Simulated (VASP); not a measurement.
Level of theory: HSE06 screened hybrid, VASP's PBE PAW potentials (set 64) (plane waves; VASP).

VASP ran on this input.

### POSCAR
```
C6Si2
1
    4.5704698987     0.5884318146     0.5884318146
    0.5884318146     4.5704698987     0.5884318146
    0.5884318146     0.5884318146     4.5704698987
C Si
6 2
Direct
  0.9160724559   0.9789693890   0.9789693890
  0.3339275441   0.2710306110   0.2710306110
  0.4789693890   0.4160724559   0.9789693890
  0.7710306110   0.8339275441   0.2710306110
  0.4789693890   0.9789693890   0.4160724559
  0.7710306110   0.2710306110   0.8339275441
  0.0016897059   0.5016897059   0.5016897059
  0.2483102941   0.7483102941   0.7483102941
```

**INCAR**
```
SYSTEM = C6Si2
PREC = Accurate
ENCUT = 500
EDIFF = 1E-6
NELM = 60
ALGO = Normal
LREAL = .FALSE.
LASPH = .TRUE.
ISMEAR = 0
SIGMA = 0.05
GGA = PE
HFSCREEN = 0.2
AEXX = 0.25
LHFCALC = .TRUE.
PRECFOCK = Fast
ISYM = 3
LWAVE = .FALSE.
LCHARG = .FALSE.
ISIF = 2
```

**KPOINTS**
```
Automatic mesh
0
Gamma
4 4 4
0 0 0
```

POTCAR, in this order: C Si (PBE.64 set). Program: vasp_std. Read from the step before: WAVECAR.

What will the output report for the number of irreducible k-points (NKPTS), largest plane-wave count, number of space-group operations, FFT grid (NGX, NGY, NGZ)?

```yaml
number of irreducible k-points (NKPTS): 13
largest_plane_wave_count: 2335
number_of_space_group_operations: 12
FFT grid (NGX, NGY, NGZ): 36 × 36 × 36
```

The cell's shape comes from a PBE relaxation.
